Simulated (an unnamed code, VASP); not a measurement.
# Cross-check of HfTe2 between VASP and the unnamed code

One calculation is typed for both programs; each brings its own data sets. How far apart do they land? The cell is generated by rule, not measured, and may not be a known phase. The cell is taken from a series of runs on this material, whose earlier steps may have relaxed, scaled, displaced or heated it; both programs get it as it stands.

Method: plane waves, with VASP 6.6.1 beside it; PBEsol, in the unnamed code.

## 1. Set-up

The structure is cubic, space group Fm-3m (No. 225). The conventional cell has a = 6.991 Å, b = 6.991 Å, c = 6.991 Å, α = 90.00°, β = 90.00°, γ = 90.00°. Hf has 8 Te at 3.03 Å nearest. Nearest to Te lie 4 Hf at 3.03 Å. Farther neighbours and most contacts between anions are not listed.

## 2. VASP: relaxation of cell and atoms, PBEsol, pair 1

The relaxed volume is the usual yardstick between codes: in a stiff, nearly cubic crystal its relative difference is about their pressure difference at one cell divided by the bulk modulus.

Lines of VASP's logs that name or quote its potential files are left out.

File INCAR:

```
SYSTEM = HfTe2
PREC = Accurate
ENCUT = 500
EDIFF = 1E-07
NELM = 120
ISMEAR = 1
SIGMA = 0.2
LREAL = .FALSE.
ALGO = Normal
GGA = PS
NBANDS = 17
LASPH = .TRUE.
LORBIT = 11
LWAVE = .FALSE.
LCHARG = .FALSE.
ISIF = 3
IBRION = 2
NSW = 80
EDIFFG = -0.005
GGA_COMPAT = .FALSE.
NELMIN = 4
KPAR = 2
```

File POSCAR:

```
HfTe2
1.0
    0.0000000000      3.4954140000      3.4954140000
    3.4954140000      0.0000000000      3.4954140000
    3.4954140000      3.4954140000      0.0000000000
Hf Te
1 2
Direct
    0.0000000000      0.0000000000      0.0000000000
    0.2500000000      0.2500000000      0.2500000000
    0.7500000000      0.7500000000      0.7500000000
```

File KPOINTS:

```
Automatic mesh
0
Gamma
12 12 12
0 0 0
```

The projector-augmented-wave data sets are Hf_pv and Te (PBE family, release 64).

Launch:

```
$ mpirun -np 2 vasp_std
```

Numbers of over 12 decimals in the logs are rounded to 6 here.

Log:

```text
[banner, memory and clock lines left out]
running    2 mpi-ranks, on    1 nodes
 distrk:  each k-point on    1 cores,    2 groups
 distr:  one band on    1 cores,    1 groups

 POSCAR found type information on POSCAR HfTe
 POSCAR found :  2 types and       3 ions
|                                                                             |
|               ----> ADVICE to this user running VASP <----                  |
|                                                                             |
|     You enforced a specific xc type in the INCAR file but a different       |
|     [... a line on the potential file left out ...]
|     I HOPE YOU KNOW WHAT YOU ARE DOING!                                     |
|                                                                             |

 LDA part: xc-table for (Slater+PW92), standard interpolation
 POSCAR, INCAR and KPOINTS ok, starting setup
 FFT: planning ... GRIDC
 FFT: planning ... GRID_SOFT
 FFT: planning ... GRID
 WAVECAR not read
 entering main loop
       N       E                     dE             d eps       ncg     rms          rms(c)
DAV:   1     0.803269118483E+02    0.80327E+02   -0.98865E+03  2456   0.107E+03
DAV:   2    -0.148949571636E+02   -0.95222E+02   -0.93030E+02  3218   0.215E+02
DAV:   4    -0.198838899832E+02   -0.83884E-01   -0.83839E-01  3597   0.590E+00
DAV:   5    -0.198850352636E+02   -0.11453E-02   -0.11452E-02  3370   0.554E-01    0.339E+01
DAV:   6    -0.188811023433E+02    0.10039E+01   -0.44959E+00  2828   0.776E+00    0.263E+01
DAV:   7    -0.188416398366E+02    0.39463E-01   -0.18021E-01  2833   0.253E+00    0.822E+00
DAV:   8    -0.188375257440E+02    0.41141E-02   -0.13933E-02  3438   0.683E-01    0.408E-01
DAV:   9    -0.188375009155E+02    0.24829E-04   -0.54143E-04  2984   0.140E-01    0.238E-01
DAV:  10    -0.188375615778E+02   -0.60662E-04   -0.22269E-04  3055   0.931E-02    0.860E-02
DAV:  11    -0.188375626054E+02   -0.10276E-05   -0.28150E-05  3251   0.269E-02    0.348E-02
DAV:  12    -0.188375670304E+02   -0.44250E-05   -0.11500E-05  2700   0.147E-02    0.389E-03
DAV:  13    -0.188375672910E+02   -0.26058E-06   -0.75534E-07  3310   0.429E-03    0.919E-03
DAV:  14    -0.188375672880E+02    0.29427E-08   -0.19611E-07  2534   0.231E-03
   1 F= -.18837567E+02 E0= -.18840542E+02  d E =-.188376E+02
 curvature:   0.00 expect dE= 0.000E+00 dE for cont linesearch  0.000E+00
 trial: gam= 0.00000 g(F)=  0.148E-46 g(S)=  0.723E-03 ort = 0.000E+00 (trialstep = 0.100E+01)
 search vector abs. value=  0.723E-03
 bond charge predicted
       N       E                     dE             d eps       ncg     rms          rms(c)
DAV:   1    -0.188399888327E+02   -0.24215E-02   -0.58949E-02  2794   0.149E+00    0.478E-01
DAV:   2    -0.188382873432E+02    0.17015E-02   -0.29922E-03  2772   0.345E-01    0.167E-01
DAV:   3    -0.188376537552E+02    0.63359E-03   -0.10879E-03  2973   0.192E-01    0.103E-01
DAV:   4    -0.188376062001E+02    0.47555E-04   -0.11854E-04  3199   0.624E-02    0.898E-02
DAV:   5    -0.188376061793E+02    0.20774E-07   -0.52503E-06  3068   0.126E-02    0.454E-02
DAV:   6    -0.188376065654E+02   -0.38607E-06   -0.26197E-06  2956   0.730E-03    0.374E-03
DAV:   7    -0.188376065485E+02    0.16887E-07   -0.15668E-07  2128   0.192E-03
   2 F= -.18837607E+02 E0= -.18840544E+02  d E =-.392605E-04
 trial-energy change:   -0.000039  1 .order   -0.000032   -0.000723    0.000659
 step:   0.5311(harm=  0.5230)  dis= 0.00000  next Energy=   -18.837760 (dE=-0.193E-03)
 bond charge predicted
       N       E                     dE             d eps       ncg     rms          rms(c)
DAV:   1    -0.188382892518E+02   -0.68269E-03   -0.12957E-02  2793   0.698E-01    0.224E-01
DAV:   2    -0.188379150310E+02    0.37422E-03   -0.66137E-04  2769   0.162E-01    0.784E-02
DAV:   3    -0.188377741767E+02    0.14085E-03   -0.23506E-04  2984   0.891E-02    0.479E-02
DAV:   4    -0.188377618092E+02    0.12368E-04   -0.27069E-05  3191   0.298E-02    0.418E-02
DAV:   5    -0.188377610503E+02    0.75891E-06   -0.11831E-06  3029   0.600E-03    0.213E-02
DAV:   6    -0.188377605499E+02    0.50039E-06   -0.57491E-07  2893   0.345E-03    0.182E-03
DAV:   7    -0.188377605624E+02   -0.12517E-07   -0.32065E-08  1247   0.917E-04
   3 F= -.18837761E+02 E0= -.18840717E+02  d E =-.193274E-03
 curvature:  -0.26 expect dE=-0.334E-07 dE for cont linesearch -0.334E-07
 trial: gam= 0.00000 g(F)=  0.301E-46 g(S)=  0.128E-06 ort =-0.962E-05 (trialstep = 0.906E+00)
 search vector abs. value=  0.128E-06
 reached required accuracy - stopping structural energy minimisation
```

Parts of OUTCAR (step 2):

```text
ion  position               nearest neighbor table
   1  0.000  0.000  0.000-   3 3.03   3 3.03   3 3.03   2 3.03   2 3.03   2 3.03   3 3.03   2 3.03

  LATTYP: Found a face centered cubic cell.
 ALAT       =     6.9908280000

 Subroutine GETGRP returns: Found 48 space group operations
 (whereof 48 operations were pure point group operations)

The static configuration has the point symmetry O_h .

 Found     72 irreducible k-points:

   k-points           NKPTS =     72   k-points in BZ     NKDIM =     72   number of bands    NBANDS=     17

   dimension x,y,z NGX =    36 NGY =   36 NGZ =   36
   dimension x,y,z NGXF=    72 NGYF=   72 NGZF=   72

   ENCUT  =  500.0 eV  36.75 Ry    6.06 a.u.   9.01  9.01  9.01*2*pi/ulx,y,z

   NELECT =      22.0000    total number of electrons

 k-points in reciprocal lattice and weights: Automatic mesh
   0.00000000  0.00000000  0.00000000       0.001
   0.08333333  0.00000000  0.00000000       0.005
   0.16666667  0.00000000  0.00000000       0.005
   0.25000000  0.00000000  0.00000000       0.005
   0.33333333  0.00000000  0.00000000       0.005
   0.41666667  0.00000000  0.00000000       0.005
   0.50000000  0.00000000  0.00000000       0.002
   0.08333333  0.08333333  0.00000000       0.003
   0.16666667  0.08333333  0.00000000       0.014
[...]
-0.33333333  0.50000000  0.16666667       0.007
  -0.25000000  0.50000000  0.25000000       0.003

 average (electrostatic) potential at core
       1 -36.8896       2 -87.7763       3 -87.7763

 E-fermi :   6.6419

 k-point     1 :       0.0000    0.0000    0.0000
  band No.  band energies     occupation
    ...
      9       6.1472      2.00260
     10       6.1472      2.00260
     11       6.1472      2.00260
     12       6.5478      1.70728
     13       6.5478      1.70727
     14       9.5430     -0.00000
     15       9.5430     -0.00000
     16       9.5430     -0.00000
     17       9.5442     -0.00000

 k-point     2 :       0.0833    0.0000    0.0000
  band No.  band energies     occupation
    ...
      7       1.9118      2.00000
      8       2.0240      2.00000
      9       5.7183      2.00000
     10       5.7183      2.00000
     11       5.7951      2.00000
     12       6.9284     -0.06106
     13       6.9284     -0.06106
     14       9.0604     -0.00000
     15       9.5435     -0.00000
     16       9.5435     -0.00000
    ...

 k-point     3 :       0.1667    0.0000    0.0000
  band No.  band energies     occupation
    ...
      7       2.0245      2.00000
      8       2.4104      2.00000
      9       5.0381      2.00000
     10       5.1718      2.00000
     11       5.1718      2.00000
     12       7.2620     -0.00011
     13       7.2620     -0.00011
     14       8.5146     -0.00000
     15       9.6495     -0.00000
     16       9.6495     -0.00000
    ...

  Total        0.0016286      0.0016286      0.0016286     -0.0000000      0.0000000      0.0000000
  in kB        0.0306448      0.0306448      0.0306448     -0.0000000      0.0000000      0.0000000
  external PRESSURE =       0.0306448 kB  Pullay stress =       0.0000000 kB

  energy-cutoff  :      500.00
  volume of cell :       85.15
      direct lattice vectors                 reciprocal lattice vectors
    -0.000000000  3.491760234  3.491760234    -0.143194253  0.143194253  0.143194253
     3.491760234 -0.000000000  3.491760234     0.143194253 -0.143194253  0.143194253
     3.491760234  3.491760234  0.000000000     0.143194253  0.143194253 -0.143194253

 POSITION                                       TOTAL-FORCE (eV/Angst)
 -----------------------------------------------------------------------------------
      0.00000      0.00000      0.00000         0.000000     -0.000000      0.000000
      1.74588      1.74588      1.74588        -0.000000     -0.000000     -0.000000
      5.23764      5.23764      5.23764         0.000000      0.000000      0.000000
 -----------------------------------------------------------------------------------
    total drift:                               -0.000000      0.000000      0.000000

  FREE ENERGIE OF THE ION-ELECTRON SYSTEM (eV)
  ---------------------------------------------------
  free  energy   TOTEN  =       -18.8377605624 eV

  energy  without entropy=      -18.8466306552  energy(sigma->0) =      -18.84071726

 reached required accuracy - stopping structural energy minimisation

 total charge
# of ion       s       p       d       tot
------------------------------------------
    1        0.308   6.316   1.446   8.070
    2        1.382   2.005   0.048   3.435
    3        1.382   2.005   0.048   3.435
--------------------------------------------------
tot          3.073  10.326   1.542  14.941

[... 3 further parts left out ...]
```

CONTCAR:

```
HfTe2
   1.00000000000000
    -0.0000000000000000    3.4917602339314828    3.4917602339314828
     3.4917602339314828   -0.0000000000000000    3.4917602339314828
     3.4917602339314828    3.4917602339314828    0.0000000000000000
  Hf              Te
     1     2
Direct
     0.0000000000000000    0.0000000000000000    0.0000000000000000
     0.2500000000000000    0.2500000000000000    0.2500000000000000
     0.7500000000000000    0.7500000000000000    0.7500000000000000
```

## 3. The unnamed code: relaxation of cell and atoms, PBEsol, pair 1

The unnamed code runs on its PAW soft_1 files.

The same cell, functional, mesh and smearing now go to the unnamed code, which takes its cutoff from its data sets.

File input.yaml:

```yaml
crystal:
  lattice:
    - [0.0, 3.4954137021, 3.4954137021]
    - [3.4954137021, 0.0, 3.4954137021]
    - [3.4954137021, 3.4954137021, 0.0]
  atoms:
    - { symbol: Hf, position: [0.0, 0.0, 0.0] }
    - { symbol: Te, position: [0.25, 0.25, 0.25] }
    - { symbol: Te, position: [0.75, 0.75, 0.75] }
kpoints:
  mp_grid: { grid: [12, 12, 12] }
hamiltonian:
  xc: pbesol
  pseudopotentials: { kind: paw, paw: { folder: soft_1 }, xc_functional: pbe }
scf:
  occupations: { method: methfessel_paxton, width: 0.2 }
output:
  forces: true
  stress: true
  eigenvalues: true
relax:
  adjacent_minimum: "off"
  f_tol: 0.001
  max_steps: 60
  cell: { stress_tol: 0.01 }
```

Launch:

```
$ dft run input.yaml --threads 4 --pin off --max-ram 10240MiB --backend cpu --events-out ev --progress --plain --runs-dir out
```

Log:

```text
Engine: dft, aarch64-unknown-linux-gnu
Pseudopotentials: kind: paw
Pseudopotential: Hf, paw, valence charge 26, recommended cutoff 420 eV (normal), soft_1/Hf.paw
Pseudopotential: Te, paw, valence charge 16, recommended cutoff 420 eV (normal), soft_1/Te.paw
Functional definition: PBEsol
  exchange = pbesol_x
  correlation = pbesol_c
Crystal: 3 atoms, lattice volume = 85.413 Å³
Basis set: ecut = 420 eV, 1687 PW (Γ), exchange–correlation on 72×72×72 points (8 copies of the dense FFT grid, shifted against one another)
Bands: 35, of which v1, the nominal top of the filled ones, is band 29 counted from 1 (28 counted from 0)
Symmetry: 48 space group operations
Space group: Fm-3m (ITA 225), of the structure as read, at distance tolerance 4.4e-5 Å
k-points: 72 of 1728
Non-local potential: Hf, projectors of the file, l = 0: 3, l = 1: 2, l = 2: 2, l = 3: 3
Non-local potential: Te, projectors of the file, l = 0: 2, l = 1: 2, l = 2: 2, l = 3: 1
PAW form: soft (Blöchl's): semilocal exchange-correlation on the pseudo side does not see the compensation charge
PAW frozen core: Hf, regenerated for the run's functional, and the local potential with it (the file was generated under x = pbe(κ = 0.804, μ = 0.219515), c = pbe(β = 0.066725))
PAW frozen core: Te, regenerated for the run's functional, and the local potential with it (the file was generated under x = pbe(κ = 0.804, μ = 0.219515), c = pbe(β = 0.066725))
PAW one-centre angular grid: Hf, 590 points (default); XC on 64 Gauss nodes
PAW one-centre angular grid: Te, 590 points (default); XC on 64 Gauss nodes
Initial density: superposition of atomic densities (chi_scale 0.1, normalization cell, long waves kept (reshape's long-wave potential 0.00 eV rms))
Initial wavefunctions: pseudopotential atomic-orbital guess
Functional: x = pbesol(κ = 0.804, μ = 0.123457), c = pbesol(β = 0.046)
SCF iter   1: F=—  HF=-29405.737028 eV  |F-HF|=—  |Δ(HF+E_count)|=         —  Δρ=7.93e-2  dr2=1.37e1  ethr=3.10e-3  ⟨swp⟩=5.9  Hψ=9535  notcnv=0
preconditioner: auto → LDOS  [metal: Δε(μ)=0.003 eV  Ē_g=12.535 eV  σ=0.200 eV  W_gap=0.01  n_scr=26 (ndim 8)  ℏωp=22.0 eV  f_vac=0.048  D(μ)=6.28/eV (n_scr^D=64)  β→1.0]
SCF iter   2: F=—  HF=-29403.786889 eV  |F-HF|=—  |Δ(HF+E_count)|=    1.95e0  S|Δr|=    0.00e0  Δρ=4.29e-2  dr2=1.55e0  ethr=3.10e-3  ⟨swp⟩=4.0  Hψ=6170  notcnv=0  defer=11
preconditioner: auto → Kerker (q_TF=auto, 2.558 Å⁻¹)  [metal: Δε(μ)=0.083 eV  Ē_g=10.818 eV  σ=0.200 eV  W_gap=0.33  n_scr=26 (ndim 8)  ℏωp=22.0 eV  f_vac=0.052  D(μ)=1.00/eV (n_scr^D=0)  β→0.5]
SCF iter   3: F=—  HF=-29403.316989 eV  |F-HF|=—  |Δ(HF+E_count)|=   4.70e-1  S|Δr|=    0.00e0  Δρ=1.08e-2  dr2=1.51e-1  ethr=2.67e-3  ⟨swp⟩=3.1  Hψ=5378  notcnv=0  defer=2
SCF iter   4: F=—  HF=-29403.302495 eV  |F-HF|=—  |Δ(HF+E_count)|=   1.45e-2  S|Δr|=    0.00e0  Δρ=6.29e-3  dr2=5.21e-2  ethr=2.60e-4  ⟨swp⟩=2.2  Hψ=4178  notcnv=0  defer=2
SCF iter   5: F=—  HF=-29403.285645 eV  |F-HF|=—  |Δ(HF+E_count)|=   1.68e-2  S|Δr|=    0.00e0  Δρ=2.47e-3  dr2=1.56e-2  ethr=8.98e-5  ⟨swp⟩=2.0  Hψ=3445  notcnv=0  defer=2
SCF iter   6: F=—  HF=-29403.281769 eV  |F-HF|=—  |Δ(HF+E_count)|=   3.88e-3  S|Δr|=    0.00e0  Δρ=1.25e-3  dr2=2.65e-3  ethr=2.69e-5  ⟨swp⟩=2.0  Hψ=3981  notcnv=0  defer=2
SCF iter   7: F=—  HF=-29403.282789 eV  |F-HF|=—  |Δ(HF+E_count)|=   1.02e-3  S|Δr|=    0.00e0  Δρ=4.21e-4  dr2=2.56e-4  ethr=4.57e-6  ⟨swp⟩=2.0  Hψ=2964  notcnv=0  defer=1
SCF iter   8: F=—  HF=-29403.283082 eV  |F-HF|=—  |Δ(HF+E_count)|=   2.93e-4  S|Δr|=    0.00e0  Δρ=1.33e-4  dr2=1.65e-5  ethr=4.42e-7  ⟨swp⟩=2.0  Hψ=4631  notcnv=0  defer=1
SCF iter   9: F=—  HF=-29403.283107 eV  |F-HF|=—  |Δ(HF+E_count)|=   2.51e-5  S|Δr|=    0.00e0  Δρ=3.63e-5  dr2=1.61e-6  ethr=2.84e-8  ⟨swp⟩=2.0  Hψ=4697  notcnv=0  defer=1
SCF iter  10: F=-29403.283109 eV  HF=-29403.283109 eV  |F-HF|=2.04e-7  |Δ(HF+E_count)|=   2.03e-6  S|Δr|=    0.00e0  Δρ=7.05e-6  dr2=4.72e-8  ethr=1.72e-10  ⟨swp⟩=4.4  Hψ=11656  notcnv=0
SCF 1 converged in 10 iterations: F = -29403.283109 eV  dr2 = 4.72e-8
  greatest PAW one-centre occupation: 0.998 electrons in one spin orbital (limit 2), on the Hf atom at site 0 (counted from 0), in its partial waves of l = 3
relax step   1: F+E_penalty+E_count = -29403.28310933 eV  Δ(F+E_penalty+E_count) = +0.000e0 eV  max|allowed force component| = 8.866e-18 eV/Å  Δτ_max = 0.0000 Å  P = -0.077 GPa  Ω = 85.413 Å³  (10 SCF iters, dr2 threshold 1.00e-7 eV, accepted)
[...]
relax step   2: F+E_penalty+E_count = -29403.28314621 eV  Δ(F+E_penalty+E_count) = -3.689e-5 eV  max|allowed force component| = 9.946e-17 eV/Å  Δτ_max = 0.0000 Å  P = +0.076 GPa  Ω = 85.236 Å³  energy of the carried Pulay correction = +3.592e-5 eV  (5 SCF iters, dr2 threshold 1.49e-8 eV, accepted)
[...]
relax step   3: F+E_penalty+E_count = -29403.28314914 eV  Δ(F+E_penalty+E_count) = -2.930e-6 eV  max|allowed force component| = 1.149e-16 eV/Å  Δτ_max = 0.0000 Å  P = -0.000 GPa  Ω = 85.324 Å³  energy of the carried Pulay correction = +1.812e-5 eV  (5 SCF iters, dr2 threshold 1.44e-8 eV, accepted)
[...]
relax step   4: F+E_penalty+E_count = -29403.28313448 eV  Δ(F+E_penalty+E_count) = +1.466e-5 eV  max|allowed force component| = 9.714e-17 eV/Å  Δτ_max = 0.0000 Å  P = -0.000 GPa  Ω = 85.324 Å³  stress off target by 1.83e-4 GPa  SCF on the basis re-selected at this cell (its energy is not comparable with the rows above)  (5 SCF iters)
basis re-selected at this cell: Δ(F+E_penalty+E_count) = +1.466e-5 eV, ΔP = -0.000 GPa vs the last step (what re-selecting the basis moved, of the pressure what is left beyond the Pulay correction that the steps carried, after the strain that the cell walked since its last selection, with what the two solves' SCF thresholds leave and, on support functions, any second-order correction that the steps lacked; it is no m [...]
SCF converged after 5 iterations
Stability not checked: this state was not tested for a lower state beside it, because cold or Methfessel-Paxton smearing, or corrected tetrahedra, fill the levels in a way that the test cannot read (fill_not_monotonic; see scf.lower_state_search)
Free energy (F): -29403.283134 eV
Harris-Foulkes:  -29403.283134 eV  (|F-HF|=7.28e-12)
Internal energy: -29403.292039 eV  (E = F + TS)
E sigma→0 (E₀):  -29403.285361 eV
Entropy (-TS):   0.008904 eV (2.968 meV/atom)
Fermi energy:    12.315039 eV
--- Per-component energies (eV) ---
  E_band       = -614.031065
  E_kinetic    = 753.044664
  E_local      = -10800.822108  (includes V_loc(G=0)·N_el)
  E_nonlocal   = 203.361412
  E_hartree    = 5271.188662
  E_xc         = -507.210202
  E_vxc        = -458.003763  (∫ρ·V_xc dr)
  E_paw        = -16763.623244  (= ΣΔE_a)
  E_vpaw       = -853.988873  (= ΣTr[D̂ρ^β])
  E_aug_tail   = 0.000278  (compensation charges beyond the density's cutoff)
  E_ewald      = -7561.232181
  E_core_change = 2.000679  (= ΣΔE_core)
  E_smearing   = 0.008904  (= −TS)
  E_closure    = -0.000000  (closes the sum)
  Σ components = -29403.283134   (vs F -29403.283134, Δ=0.00e0)
--- Forces (eV/Å), atoms counted from 1 ---
  atom   1  Hf    -0.00000000     0.00000000     0.00000000
  atom   2  Te     0.00000000    -0.00000000    -0.00000000
  atom   3  Te    -0.00000000     0.00000000     0.00000000
  max |Σ_I F_I| component: 1.16e-17 eV/Å
--- Stress (GPa, compression-positive) ---
       -0.000183      -0.000000      -0.000000
        0.000000      -0.000183      -0.000000
       -0.000000      -0.000000      -0.000183
  P = ⅓ Tr σ = -0.0002 GPa (-0.002 kbar)
--- Band table (eV; the first three rows and the last of 72) ---
  k-point 0: bands = [... 25 lower, 7.5504, 11.8134, 11.8134, 11.8134, 12.2248, 12.2248, 15.1888, 15.2227, ... 2 higher]
  k-point 1: bands = [... 25 lower, 7.7012, 11.3894, 11.3894, 11.4608, 12.6002, 12.6002, 14.7386, 15.2229, ... 2 higher]
  k-point 2: bands = [... 25 lower, 8.0865, 10.7042, 10.8446, 10.8446, 12.9321, 12.9321, 14.1930, 15.3274, ... 2 higher]
  k-point 71: bands = [... 25 lower, 9.1882, 9.1882, 10.8822, 12.5286, 13.0623, 13.1490, 14.5242, 14.5242, ... 2 higher]
--- Relaxed structure (3 steps of the walk, 3 accepted, 1 SCFs on fresh bases) ---
  F+E_penalty+E_count = -29403.28313448 eV   max|allowed force component| = 9.714e-17 eV/Å   (the final SCF, on the basis selected at the relaxed cell)
  cell:  # Å, volume = 85.3239 Å³
    - [0, 3.494192, 3.494192]
    - [3.494192, 0, 3.494192]
    - [3.494192, 3.494192, 0]
  atoms:
    - { symbol: Hf, position: [0, 0, 0] }
    - { symbol: Te, position: [0.250000, 0.250000, 0.250000] }
    - { symbol: Te, position: [0.750000, 0.750000, 0.750000] }
```

Wall time 14 s (4 threads of Arm Neoverse V1, shared host); peak memory 0.53 GiB.

In the SCF lines HF is the Harris–Foulkes energy and dr2 the Hartree energy of the density residual, in eV; the loop may stop once dr2 is under the threshold and the program's other checks hold. Hψ counts applications of the Hamiltonian.

## 4. Side by side

Known differences besides the potentials themselves: the data sets hold 58 valence electrons in the unnamed code (on its PAW soft_1 files) and 22 in VASP; the cutoff is 420 eV in the unnamed code and 500 eV in VASP; the unnamed code makes its cores anew for this functional, VASP keeps those of its PBE data sets; the unnamed code adds a Pulay correction to the stress that steers its cell, VASP none. Total energies have different zeros and are not compared.

The two programs side by side:

| quantity | unnamed code | VASP | difference |
| --- | --- | --- | --- |
| volume (Å³) | 85.32 | 85.15 | +0.21 % |
| edge a after relaxation, in the typed setting (Å) | 4.941 | 4.938 | +0.07 % |

[end of part 1 of 2]

[Lines on the potential files, build, host, timing and source positions are cut from VASP's logs without a mark.]

[Logs are printed without paths, hosts, clocks, repeated set-up lines and the standing remarks that a program may print on its own settings, such as how far it seeks lower states.]

[Hosts, paths, dates, database ids (printed as entryN), source tags and the programs' standing remarks are cut or masked in the printed files.]

[VASP runs that did not converge can be left out without a line of their own.]
